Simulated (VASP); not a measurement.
OSZICAR of a VASP run on SrTe (rock salt):

OSZICAR:
```
       N       E                     dE             d eps       ncg     rms          rms(c)
DAV:   1     0.752038215997E+02    0.75204E+02   -0.73691E+03  1344   0.119E+03
DAV:   2    -0.397786702220E+01   -0.79182E+02   -0.73951E+02  1676   0.222E+02
DAV:   3    -0.776078112435E+01   -0.37829E+01   -0.37409E+01  1816   0.447E+01
DAV:   4    -0.794982492589E+01   -0.18904E+00   -0.18893E+00  1960   0.892E+00
DAV:   5    -0.795200781952E+01   -0.21829E-02   -0.21828E-02  1756   0.101E+00    0.365E+01
DAV:   6    -0.784215770597E+01    0.10985E+00   -0.82715E-02  1560   0.218E+00    0.215E+01
DAV:   7    -0.780586228229E+01    0.36295E-01   -0.97780E-02  1764   0.263E+00    0.697E-01
DAV:   8    -0.780405661828E+01    0.18057E-02   -0.97576E-03  1596   0.646E-01    0.193E-01
DAV:   9    -0.780410989091E+01   -0.53273E-04   -0.45680E-04  1992   0.167E-01    0.738E-02
DAV:  10    -0.780411022910E+01   -0.33820E-06   -0.23461E-05  1812   0.379E-02    0.292E-02
DAV:  11    -0.780411138767E+01   -0.11586E-05   -0.26562E-06  1656   0.146E-02    0.612E-03
DAV:  12    -0.780411126229E+01    0.12538E-06   -0.64391E-07  1032   0.727E-03
   1 F= 0.58596812E+01 E0= 0.58597193E+01  d E =0.585968E+01
       N       E                     dE             d eps       ncg     rms          rms(c)
DAV:   1    -0.119926852358E+02   -0.41886E+01   -0.24153E+02  1468   0.144E+02    0.104E+02
DAV:   2    -0.395509006850E+01    0.80376E+01   -0.12037E+01  1444   0.373E+01    0.156E+01
DAV:   3    -0.208741156708E+01    0.18677E+01   -0.59352E+00  2076   0.168E+01    0.795E+00
DAV:   4    -0.201493564467E+01    0.72476E-01   -0.74780E-01  2164   0.557E+00    0.597E+00
DAV:   5    -0.210042133735E+01   -0.85486E-01   -0.23396E-01  2168   0.265E+00    0.137E+00
DAV:   6    -0.211005029436E+01   -0.96290E-02   -0.90539E-03  2104   0.756E-01    0.556E-01
DAV:   7    -0.211100273360E+01   -0.95244E-03   -0.17393E-03  1936   0.454E-01    0.217E-01
DAV:   8    -0.211096912249E+01    0.33611E-04   -0.11645E-04  1748   0.846E-02    0.140E-01
DAV:   9    -0.211097475852E+01   -0.56360E-05   -0.91017E-05  2128   0.528E-02    0.225E-02
DAV:  10    -0.211097480644E+01   -0.47918E-07   -0.10703E-06  1340   0.908E-03
   2 F= 0.75153347E+01 E0= 0.75151386E+01  d E =0.165565E+01
       N       E                     dE             d eps       ncg     rms          rms(c)
DAV:   1    -0.107542917619E+02   -0.86433E+01   -0.10741E+02  1364   0.977E+01    0.563E+01
DAV:   2    -0.862544361104E+01    0.21288E+01   -0.14406E+01  2052   0.298E+01    0.300E+01
DAV:   3    -0.736142027340E+01    0.12640E+01   -0.13743E+00  2340   0.845E+00    0.285E+01
DAV:   4    -0.692854727704E+01    0.43287E+00   -0.13000E+00  2140   0.719E+00    0.140E+01
DAV:   5    -0.692602457715E+01    0.25227E-02   -0.56726E-01  2236   0.476E+00    0.988E-01
DAV:   6    -0.692969587383E+01   -0.36713E-02   -0.14587E-02  1552   0.972E-01    0.460E-01
DAV:   7    -0.693070131324E+01   -0.10054E-02   -0.27120E-03  2160   0.290E-01    0.242E-01
DAV:   8    -0.693063449351E+01    0.66820E-04   -0.10059E-04  1484   0.100E-01    0.816E-02
DAV:   9    -0.693062141372E+01    0.13080E-04   -0.52042E-05  2096   0.343E-02    0.467E-02
DAV:  10    -0.693062253209E+01   -0.11184E-05   -0.76898E-06  2124   0.131E-02    0.131E-02
DAV:  11    -0.693062216770E+01    0.36438E-06   -0.36982E-07   876   0.602E-03
   3 F= 0.56498389E+01 E0= 0.56498859E+01  d E =-.209842E+00
       N       E                     dE             d eps       ncg     rms          rms(c)
DAV:   1    -0.683985610332E+01    0.90766E-01   -0.10173E-01  1416   0.294E+00    0.905E-01
DAV:   2    -0.683719991567E+01    0.26562E-02   -0.10005E-02  1696   0.950E-01    0.512E-01
DAV:   3    -0.683596974791E+01    0.12302E-02   -0.23426E-03  2340   0.375E-01    0.335E-01
DAV:   4    -0.683593022711E+01    0.39521E-04   -0.38469E-04  2212   0.122E-01    0.126E-01
DAV:   5    -0.683595629683E+01   -0.26070E-04   -0.12967E-04  2228   0.668E-02    0.216E-02
DAV:   6    -0.683596164988E+01   -0.53530E-05   -0.11841E-05  2172   0.248E-02    0.115E-02
DAV:   7    -0.683596143088E+01    0.21899E-06   -0.52350E-07   920   0.662E-03
   4 F= 0.56477332E+01 E0= 0.56478053E+01  d E =-.211948E+00
       N       E                     dE             d eps       ncg     rms          rms(c)
DAV:   1    -0.681335452334E+01    0.22607E-01   -0.57429E-03  1416   0.699E-01    0.216E-01
DAV:   2    -0.681320570881E+01    0.14881E-03   -0.57523E-04  1752   0.226E-01    0.125E-01
DAV:   3    -0.681313609471E+01    0.69614E-04   -0.12802E-04  2304   0.870E-02    0.830E-02
DAV:   4    -0.681313308122E+01    0.30135E-05   -0.23309E-05  2208   0.301E-02    0.314E-02
DAV:   5    -0.681313448828E+01   -0.14071E-05   -0.81863E-06  2176   0.169E-02    0.494E-03
DAV:   6    -0.681313474751E+01   -0.25924E-06   -0.41053E-07   852   0.587E-03
   5 F= 0.56476788E+01 E0= 0.56477541E+01  d E =-.212002E+00
```

Question: Which electronic solver shows in the log?

Answer: It is blocked Davidson (ALGO = Normal, or the opening steps of other solvers). The INCAR had ALGO = Normal.

Question: Can the final energy be trusted as converged?

Answer: Self-consistency was reached. It stopped with EDIFF = 1E-6, NELM = 100, NSW = 40 and EDIFFG = -0.02 after 5 ionic steps (LDA (Ceperley-Alder, Perdew-Zunger), plane waves, VASP's LDA PAW potentials (set 64)). Energy and stress use the plane-wave basis of the starting cell.

The compound is SrTe in the rock salt structure. This run relaxes it under an external pressure of 45 GPa, so the F and E0 values on the ionic-step lines include the pressure–volume term. At such pressures SrTe takes the CsCl structure, so rock salt is a hypothetical phase here. Symmetry was kept, so distortions that lower it aren't found.
